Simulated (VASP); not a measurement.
EuMo:

```
Eu Mo
1.0
     3.53145    0.00000    0.00000
     0.00000    3.53145    0.00000
     0.00000    0.00000    3.53145
Eu Mo
1 1
Direct
  0.50000 0.50000 0.50000
  0.00000 0.00000 0.00000
```

The cell was built by a generator and needn't be a form met in nature.

* Program: VASP 6.6.1
* Task: relaxation of cell and atoms
* Functional: LDA
* Potentials or basis: VASP PAW PBE potentials, release 64 (Eu, Mo_sv)
* Cutoff: 600 eV
* k mesh: 6 × 6 × 6
* Occupations: fermi-dirac, width 0.05 eV
* Spin: collinear spin, ferromagnetic start
* Starting moments: [7.0, 1.0] μB

At the start: pressure -8.9 GPa; volume 22.02 Å³/atom.

**Question.** How do energy, volume and symmetry change on relaxing?

**Answer.** Over 3 steps the energy falls by 77.4 meV/atom and the volume is 19.54 Å³/atom (-11.3 %); space group Pm-3m (No. 221, to 0.05 Å); moment 6.14 μB per cell.

Step by step:
```tsv
step	energy change (eV)	largest force (eV/Å)	pressure (GPa)	volume (Å³)
1	0.0000	0.0000	-8.89	44.04
2	-0.1059	0.0000	7.07	36.70
3	-0.1548	0.0000	-0.10	39.08
```

Final structure:
```
Eu Mo
1.0
     3.39342    0.00000    0.00000
     0.00000    3.39342    0.00000
     0.00000    0.00000    3.39342
Eu Mo
1 1
Direct
  0.50000 0.50000 0.50000
  0.00000 0.00000 0.00000
```

Caveat: the PAW data sets were made with another functional, which shifts forces and pressure a little; without U or exact exchange the f levels are misplaced, which can close gaps and shift moments and volumes.

The LDA cell relaxation behind this (2 atoms in its input) took 12 min on one MPI rank of AMD EPYC 9R45 (Zen 5). Command: `mpirun -np 1 vasp_std > vasp.out`. The host was shared, so the time is rough.
